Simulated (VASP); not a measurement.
Runs of VASP 6.6.1 on TaO2. The cell holds a slab with vacuum, 3 atoms: a = 2.966 Å, b = 2.966 Å, c = 32.000 Å, α = 90.00°, β = 90.00°, γ = 120.00°. The cell was built by a generator and needn't be a form met in nature.

| cell | k mesh | gap on the mesh (eV) | largest force (eV/Å) |
| --- | --- | --- | --- |
| P-6m2, 81.26 Å³/atom | 9 × 9 × 1 | none | 0.09 |
| P-6m2, 81.28 Å³/atom | 18 × 18 × 1 | none | 0.09 |
| P-6m2, 81.26 Å³/atom | 18 × 18 × 1 | none | (a) |
| P-6m2, 84.38 Å³/atom | 9 × 9 × 1 | none | 4.47 |

Alike in all rows: task single point; level PBE+D3(BJ); potentials or basis VASP PAW PBE potentials, release 64 (Ta_pv, O); no spin polarisation; cutoff (eV) 520; smearing gaussian 0.1 eV.

Task: Estimate the missing entries.

Result: (a) 0.07.

Caveats: an odd number of electrons without spin polarisation forces a metal; a magnetic or distorted state may lie lower.

A k mesh can miss the band edges, and the runs leave out spin-orbit coupling on Ta.

A gap of «none» marks a metal or a gap under the smearing width.

Timing: 4 timed runs behind this (PBE+D3(BJ) single point; inputs of 3 atoms) took 67 s to 4.1 min of wall time each, on one MPI rank of Intel Xeon Platinum 8259CL (Skylake/Cascade Lake). Launch command: `mpirun -np 1 vasp_std > vasp.out`. The hosts were shared, so the times are rough.
